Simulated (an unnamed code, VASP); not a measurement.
# SiNi4 (Si/Ni(100)) in two plane-wave programs

Aim: how closely do two programs agree when they are given the same cell, functional and k mesh? Of the first pair: The structure shown is the start of the unnamed-code relaxation below; VASP solves that cell, so the two are compared at the walk's first step.

Main program and level: unnamed code; plane waves, with VASP 6.6.1 beside it; PBE.

## (1) The structure

The cell holds 5 atoms: 4 Ni and 1 Si. Cell: a = 2.489 Å, b = 2.489 Å, c = 24.897 Å, α = 90.0°, β = 90.0°, γ = 90.0°. Vacuum lies along c.

## (2) the unnamed code: relaxation, PBE

The unnamed code runs on its default PAW (the set named soft_2) files.

The two programs are compared at the cell with which this relaxation starts, whose forces are those of its first step.

input.yaml reads:

```yaml
crystal:
  lattice:
    - [2.4890158698, 0.0, 0.0]
    - [0.0, 2.4890158698, 0.0]
    - [0.0, 0.0, 24.8973126539]
  atoms:
    - { symbol: Ni, position: [0.5, 0.5, 0.3614847966], spin: 0.76 }
    - { symbol: Ni, position: [0.0, 0.0, 0.4321751568], spin: 0.69 }
    - { symbol: Ni, position: [0.5, 0.5, 0.5037551102], spin: 0.7 }
    - { symbol: Ni, position: [0.0, 0.0, 0.5717733824], spin: 0.76 }
    - { symbol: Si, position: [0.5, 0.5, 0.6385152034] }
magnetization:
  spin_polarized: true
kpoints:
  mp_grid: { grid: [12, 12, 1] }
hamiltonian:
  xc: pbe
scf:
  occupations: { method: fermi_dirac, width: 0.1 }
  convergence: { dr2_threshold: 1.0e-08 }
efield:
  axis: 3
  dipole_correction: true
  ramp_position: 0.97
  ramp_width: 0.06
relax:
  f_tol: 0.02
  max_steps: 60
  constraints: [{ sites: [0, 1] }]
output:
  write_potential: true
  write_density: true
  volumetric_format: npy
```

Launch:

```
$ dft run input.yaml --threads 8 --pin off --max-ram 16384MiB --backend cpu --events-out ev --progress --plain --runs-dir out
```

Numbers of over 12 decimals in the logs are rounded to 6 here.

What it wrote:

```text
Engine: dft, aarch64-unknown-linux-gnu
Pseudopotentials: kind: paw
Pseudopotential: Ni, paw, valence charge 18, recommended cutoff 420 eV (normal), Ni.paw
Pseudopotential: Si, paw, valence charge 4, recommended cutoff 420 eV (normal), Si.paw
Functional definition: PBE
  parameter kappa = 0.804
  parameter beta = 0.066725
  exchange = pbe_x(kappa = kappa, mu = beta*pi^2/3)
  correlation = pbe_c(beta = beta)
Crystal: 5 atoms, lattice volume = 154.244 Å³
Basis set: ecut = 420 eV, 3003 PW (Γ), exchange–correlation on 36×36×360 points (8 copies of the dense FFT grid, shifted against one another)
Bands: 48, of which v1, the nominal top of the filled ones, is band 38 counted from 1 (37 counted from 0)
Symmetry: 8 space group operations
k-points: 28 of 144
Non-local potential: Ni, projectors of the file, l = 0: 3, l = 1: 2, l = 2: 3, l = 3: 1
Non-local potential: Si, projectors of the file, l = 0: 2, l = 1: 2, l = 2: 2
PAW form: soft (Blöchl's): semilocal exchange-correlation on the pseudo side does not see the compensation charge
PAW one-centre angular grid: Ni, 590 points (default); XC on 64 Gauss nodes
PAW one-centre angular grid: Si, 110 points (default); XC on 64 Gauss nodes
Initial density: superposition of atomic densities (neutral atoms: chi_scale 0, normalization atom)
Starting moments: Σ|m| = 2.91 μB on 4 of 5 sites
Initial wavefunctions: pseudopotential atomic-orbital guess
Functional: x = pbe(κ = 0.804, μ = 0.219515), c = pbe(β = 0.066725)
SCF iter   1: F=—  HF=-23989.432086 eV  |F-HF|=—  |Δ(HF+E_count)|=         —  Δρ=2.29e-2 (↑1.63e-2 ↓2.29e-2)  dr2=3.56e0  dr2_m=1.65e-1  M=2.860 μB ∫|m|=3.008 μB  β_m=1.00  ethr=3.10e-3  p=-0.000 e·Å  D=-2.88e-6 V/Å  ΔV_dip=0.00 eV  dr2_dipole=1.03e-2  V_vac-E_F(+/−)=7.14/7.14 eV  ⟨swp⟩=11.6  Hψ=14877  notcnv=0  defer=28
Mixer restart at iter 1: flushing history
efield: sawtooth ramp at fractional position 0.9700 (set: `efield.ramp_position`, or a place that a band, a saddle search or an elastic batch's reference lends), width 0.0600; the density the first Hamiltonian is built on has a dipole p = -0.000 e·Å; the dipole correction subtracts the counter field D = -2.88e-6 V/Å, which shifts the + side's vacuum level by +0.00 eV against the − side's; the planar-averaged density in the ramp window peaks in size at 1.7e-5 e/Å³
preconditioner: auto → LDOS  [metal: Δε(μ)=0.008 eV  Ē_g=7.213 eV  σ=0.100 eV  W_gap=0.02  n_scr=18 (ndim 8)  ℏωp=19.8 eV  f_vac=0.582  D(μ)=7.82/eV (n_scr^D=76)]
spin=Collinear: LDOS preconditioning applied to the charge; magnetization (m = ρ↑ − ρ↓) channel mixes plain (no charge-response kernel on spin).
SCF iter   2: F=—  HF=-23990.065229 eV  |F-HF|=—  |Δ(HF+E_count)|=   6.33e-1  Δρ=1.10e-2 (↑1.10e-2 ↓9.77e-3)  dr2=5.79e-1  dr2_m=7.72e-3  M=2.737 μB ∫|m|=3.031 μB  β_m=0.32  ethr=3.10e-3  p=0.001 e·Å  D=1.72e-3 V/Å  ΔV_dip=-0.04 eV  dr2_dipole=9.53e-3  V_vac-E_F(+/−)=6.20/6.24 eV  ⟨swp⟩=2.9  Hψ=4662  notcnv=0  defer=85
density mixer auto → msr1: a metal under ldos (density of states about μ 3.07 of a free-electron gas's, 18 screened modes)
SCF iter   3: F=—  HF=-23991.671671 eV  |F-HF|=—  |Δ(HF+E_count)|=    1.61e0  Δρ=6.42e-3 (↑5.70e-3 ↓6.42e-3)  dr2=1.38e-1  dr2_m=1.62e-2  M=2.677 μB ∫|m|=2.982 μB  β_m=0.48  ethr=7.62e-4  p=0.002 e·Å  D=2.26e-3 V/Å  ΔV_dip=-0.06 eV  dr2_dipole=1.32e-2  V_vac-E_F(+/−)=5.75/5.81 eV  ⟨swp⟩=3.1  Hψ=4422  notcnv=0  defer=84
SCF iter   4: F=—  HF=-23993.271811 eV  |F-HF|=—  |Δ(HF+E_count)|=         —  Δρ=1.55e-2 (↑1.18e-2 ↓1.55e-2)  dr2=1.52e-1  dr2_m=2.46e-1  M=2.294 μB ∫|m|=2.623 μB  β_m=0.48  ethr=1.81e-4  p=0.002 e·Å  D=2.09e-3 V/Å  ΔV_dip=-0.05 eV  dr2_dipole=4.32e-2  V_vac-E_F(+/−)=5.30/5.35 eV  ⟨swp⟩=3.3  Hψ=6048  notcnv=0  defer=89
SCF iter   5: F=—  HF=-23993.618281 eV  |F-HF|=—  |Δ(HF+E_count)|=   3.46e-1  Δρ=1.24e-2 (↑7.83e-3 ↓1.24e-2)  dr2=5.24e-2  dr2_m=1.40e-1  M=2.141 μB ∫|m|=2.462 μB  β_m=0.47  ethr=1.81e-4  p=-0.001 e·Å  D=-1.51e-3 V/Å  ΔV_dip=0.04 eV  dr2_dipole=1.01e-2  V_vac-E_F(+/−)=5.24/5.20 eV  ⟨swp⟩=2.1  Hψ=4205  notcnv=0  defer=93
SCF iter   6: F=—  HF=-23993.768868 eV  |F-HF|=—  |Δ(HF+E_count)|=   1.51e-1  Δρ=6.02e-3 (↑6.02e-3 ↓4.61e-3)  dr2=5.94e-2  dr2_m=2.46e-2  M=1.968 μB ∫|m|=2.257 μB  β_m=0.58  ethr=6.89e-5  p=-0.005 e·Å  D=-5.93e-3 V/Å  ΔV_dip=0.15 eV  dr2_dipole=2.25e-3  V_vac-E_F(+/−)=5.25/5.10 eV  ⟨swp⟩=2.2  Hψ=4838  notcnv=0  defer=94
SCF iter   7: F=—  HF=-23993.772328 eV  |F-HF|=—  |Δ(HF+E_count)|=   3.46e-3  Δρ=2.89e-3 (↑2.89e-3 ↓2.48e-3)  dr2=4.23e-2  dr2_m=3.42e-4  M=1.842 μB ∫|m|=2.123 μB  β_m=0.51  ethr=6.89e-5  p=-0.008 e·Å  D=-9.44e-3 V/Å  ΔV_dip=0.23 eV  dr2_dipole=7.04e-3  V_vac-E_F(+/−)=5.09/4.86 eV  ⟨swp⟩=2.6  Hψ=5655  notcnv=0  defer=93
[...]
SCF iter  10: F=—  HF=-23993.829044 eV  |F-HF|=—  |Δ(HF+E_count)|=   1.50e-9  Δρ=6.74e-7 (↑4.92e-7 ↓6.74e-7)  dr2=2.32e-9  dr2_m=1.48e-10  M=1.947 μB ∫|m|=2.240 μB  β_m=0.54  ethr=2.62e-11  p=-0.006 e·Å  D=-7.55e-3 V/Å  ΔV_dip=0.19 eV  dr2_dipole=4.67e-10  V_vac-E_F(+/−)=5.09/4.90 eV  ⟨swp⟩=2.2  Hψ=4090  notcnv=0  defer=99
SCF iter  11: F=-23993.829044 eV  HF=-23993.829044 eV  |F-HF|=1.72e-9  |Δ(HF+E_count)|=   7.97e-9  Δρ=7.34e-7 (↑3.33e-7 ↓7.34e-7)  dr2=1.34e-9  dr2_m=1.30e-10  M=1.947 μB ∫|m|=2.240 μB  ethr=3.05e-12  p=-0.006 e·Å  D=-7.55e-3 V/Å  ΔV_dip=0.19 eV  dr2_dipole=3.16e-11  V_vac-E_F(+/−)=5.09/4.90 eV  ⟨swp⟩=6.5  Hψ=16885  notcnv=0
SCF 5 converged in 11 iterations: F = -23993.829044 eV  dr2 = 1.34e-9
relax step   5: F+E_penalty+E_count = -23993.82904386 eV  Δ(F+E_penalty+E_count) = -6.118e-5 eV  max|allowed force component| = 6.923e-4 eV/Å  Δτ_max = 0.0050 Å  (11 SCF iters, accepted)
NSCF: frozen V_eff on 28 k-points
the band table was solved once a step of the walk had ended and its energy, with any forces and stress, was formed, with the checks that follow a solve (14488 applications of the Hamiltonian). They found nothing against the state; the energy, forces and stress were not computed again (output.eigenvalues in the input reference)
solved again in the potential of the output density, not every published eigenvalue holds within its bar: in spin ↑, 1 eigenvalue moved, the lowest at band 44; the one that moved furthest (k=0, band 44), published at 8.422 eV, moved by -0.003163 eV, against a bar of 0.003162 eV; in spin ↓, 12 eigenvalues moved, the lowest at band 44; the one that moved furthest (k=0, band 44), published at 8.424 eV, moved by -0.0036  [...]
WARN: The output density's exchange-correlation potential varies sharply where the density is thin. Do not read a vacuum level from v_tot or v_xc, or from such a field of the output density. On a cell that repeats whose density bears no net charge and no dipole along the vacuum's axis use v_es (v_loc + v_h of the components); under efield.dipole_correction with no amplitude use v_es + v_field, which holds any externa [...]
SCF converged after 11 iterations
Magnetization: 1.9474 μB (38.9737 up, 37.0263 down)
Absolute magnetization: 2.2424 μB (∫|ρ↑−ρ↓|, with the PAW one-centre terms)
Spin contamination: 0.0659 ħ² per cell (⟨S²⟩ above its minimum at these occupations)
Per-site moments (μB) at R_I (Å): [(0.768002, 1.026719), (0.669806, 1.025949), (0.530837, 1.025949), (0.101517, 1.008282), (-0.00179539, 1.008282)]
Free energy (F): -23993.829044 eV
Harris-Foulkes:  -23993.829044 eV  (|F-HF|=1.72e-9)
Internal energy: -23993.597629 eV  (E = F + TS)
E sigma→0 (E₀):  -23993.713337 eV
Entropy (-TS):   -0.231414 eV (-46.283 meV/atom)
Fermi energy:    2.999642 eV
Dipole field:    D = -0.007556 V/Å  (p = -0.006441 e·Å, saw-weighted, corrected)
Work function:   Φ+ = 5.0889 eV   Φ− = 4.9008 eV
Levels:          The Fermi level and band energies are counted from a zero that moves with the ramp; work functions are not
--- Per-component energies (eV) ---
  E_band       = -2230.743381
  E_kinetic    = 1170.582344
  E_local      = -184117.324274  (includes V_loc(G=0)·N_el)
  E_nonlocal   = 2573.727061
  E_hartree    = 90368.943520
  E_xc         = -393.272063
  E_vxc        = -482.572830  (∫ρ·V_xc dr)
  E_paw        = -7036.579642  (= ΣΔE_a)
  E_vpaw       = -2112.725171  (= ΣTr[D̂ρ^β])
  E_aug_tail   = 0.001998  (compensation charges beyond the density's cutoff)
  E_efield     = 0.000024  (sawtooth field / dipole correction)
  E_vefield    = -0.324985  (∫n·V_field dr)
  E_ewald      = 73440.323403
  E_smearing   = -0.231414  (= −TS)
  E_closure    = 0.000000  (closes the sum)
  Σ components = -23993.829044   (vs F -23993.829044, Δ=0.00e0)
--- Forces (eV/Å), atoms counted from 1 ---
  atom   1  Ni    -0.00000000     0.00000000     0.34146534
  atom   2  Ni    -0.00000000     0.00000000    -0.34073871
  atom   3  Ni    -0.00000000     0.00000000    -0.00003990
  atom   4  Ni    -0.00000000     0.00000000     0.00001418
  atom   5  Si     0.00000000     0.00000000    -0.00069232
  max |Σ_I F_I| component: 8.58e-6 eV/Å
--- Band table (eV; the first three rows and the last of 56) ---
  k-point 0 ↑: bands = [... 34 lower, 1.9584, 2.0103, 2.1615, 2.3412, 2.4512, 2.4512, 2.5038, 4.1921, ... 6 higher]
  k-point 1 ↑: bands = [... 34 lower, 1.9404, 2.0718, 2.1873, 2.2486, 2.4399, 2.5083, 2.6883, 4.6285, ... 6 higher]
  k-point 2 ↑: bands = [... 34 lower, 1.8447, 1.9843, 2.1230, 2.1380, 2.3918, 2.5156, 3.3616, 5.5135, ... 6 higher]
  k-point 27 ↓: bands = [... 34 lower, 3.2759, 3.3837, 3.4633, 3.6835, 4.0253, 5.8077, 6.5692, 6.5692, ... 6 higher]
--- Relaxed structure (5 steps of the walk, 5 accepted, 0 SCFs on fresh bases) ---
  F+E_penalty+E_count = -23993.82904386 eV   max|allowed force component| = 6.923e-4 eV/Å
  atoms:
    - { symbol: Ni, position: [0.5, 0.5, 0.3614847966] }
    - { symbol: Ni, position: [0.0, 0.0, 0.432175] }
    - { symbol: Ni, position: [0.5, 0.5, 0.502759] }
    - { symbol: Ni, position: [0, 0.0, 0.575648] }
    - { symbol: Si, position: [0.5, 0.5, 0.643776] }
```

Elapsed: 37 s, on 8 threads of Arm Neoverse V2, shared host; peak memory 0.82 GiB.

Reading the cycles: dr2 is the Hartree energy of the density residual (eV), the measure of convergence; HF is the Harris–Foulkes estimate of the energy, which meets the free energy F at convergence.

[end of part 1 of 3]

[Lines on the potential files, build, host, timing and source positions are cut from VASP's logs without a mark.]

[Logs are printed without paths, hosts, clocks, repeated set-up lines and the standing remarks that a program may print on its own settings, such as how far it seeks lower states.]

[Hosts, paths, dates, database ids (printed as entryN), source tags and the programs' standing remarks are cut or masked in the printed files.]

[VASP runs that did not converge can be left out without a line of their own.]
